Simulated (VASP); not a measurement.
VASP runs on Ni$_{2}$H (space group P3m1) share one base input (PBEsol GGA, plane waves, VASP's PBE PAW potentials (set 64)) and change the settings named in each case.

### POSCAR
```
Ni2H
1
    2.4710350000     0.0000000000     0.0000000000
   -1.2355170000     2.1399790000     0.0000000000
    0.0000000000     0.0000000000     4.1096580000
Ni H
2 1
Direct
  0.0000000000   0.0000000000   0.2887000000
  0.3333330000   0.6666670000   0.7705700000
  0.6666670000   0.3333330000   0.0247400000
```

File KPOINTS:
```
Automatic mesh
0
Gamma
12 12 6
0 0 0
```

**INCAR**
```
! general
SYSTEM  = Ni2H
PREC    = Accurate
ENCUT   = 550
LREAL   = .False.
LASPH   = .True.

! electronic loop
EDIFF   = 1E-7
NELM    = 100
ALGO    = Normal
LMAXMIX = 4

! smearing
ISMEAR  = 1
SIGMA   = 0.1

! functional
GGA     = PS

! spin
ISPIN   = 2

! ions
ISIF    = 2

! output
LWAVE   = .False.
LCHARG  = .False.
LORBIT  = 10
```

POTCAR, in this order: Ni H (PBE.64 set). Program: vasp_std. The INCAR's line for the spin-polarised start is left out here.

```tsv
change	electronic steps
base run	27
NBANDS = 12, NEDOS = 601	27
NBANDS = 13, NEDOS = 601	27
NBANDS = 15, NEDOS = 601	27
NBANDS = 19, NEDOS = 601	27
NBANDS = 27, NEDOS = 601	26
NBANDS = 43, NEDOS = 601	27
NBANDS = 75, NEDOS = 601	27
NBANDS = 139, NEDOS = 601	25
```
  The run has a spin-polarised start.

The structure comes from a computed database's Ni2H entry (P3m1); how it stands against other phases isn't given here. The cell was not relaxed at this level.
